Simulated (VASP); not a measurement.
Crystal: AcSiOs.

```xyz
3
Lattice="4.1133 0.0000 0.0000 -2.0566 3.5622 0.0000 0.0000 0.0000 4.6536" Properties=species:S:1:pos:R:3 pbc="T T T"
Ac    0.0000    0.0000    0.0000
Os    2.0566    1.1874    2.3268
Si    0.0000    2.3748    2.3268
```

The cell comes from a database or a generator and needn't be the stable form of this composition.

- Program: VASP 6.6.1
- Task: relaxation of shape and atoms at fixed volume
- Functional: PBEsol
- Potentials or basis: VASP PAW PBE potentials, release 64 (Ac, Os, Si)
- Cutoff: 600 eV
- k mesh: 6 × 6 × 4
- Occupations: gaussian, width 0.05 eV
- Spin: no spin polarisation

At the start: pressure 0.6 GPa; volume 22.73 Å³/atom.

Q: Where does the relaxation end?

A: Over 3 steps the energy falls by 2.7 meV/atom; space group P-6m2 (No. 187, to 0.05 Å).

Step by step:
```csv
step,energy change (eV),largest force (eV/Å),pressure (GPa),volume (Å³)
1,0.0000,0.0000,0.57,68.19
2,-0.0071,0.0000,0.14,68.19
3,-0.0081,0.0000,-0.10,68.19
```

Final structure:
```
Ac Os Si
1.0
     4.14744    0.00000    0.00000
    -2.07372    3.59179    0.00000
     0.00000    0.00000    4.57725
Ac Os Si
1 1 1
Direct
  0.00000 0.00000 0.00000
  0.66667 0.33333 0.50000
  0.33333 0.66667 0.50000
```

Caveat: the PAW data sets were made with another functional, which shifts forces and pressure a little.

The PBEsol cell relaxation behind this (3 atoms in its input) took 79 s of wall time on one MPI rank of AMD EPYC 7R13 (Zen 3). Command: `mpirun -np 1 vasp_std > vasp.out`. The host was shared, so the time is rough.
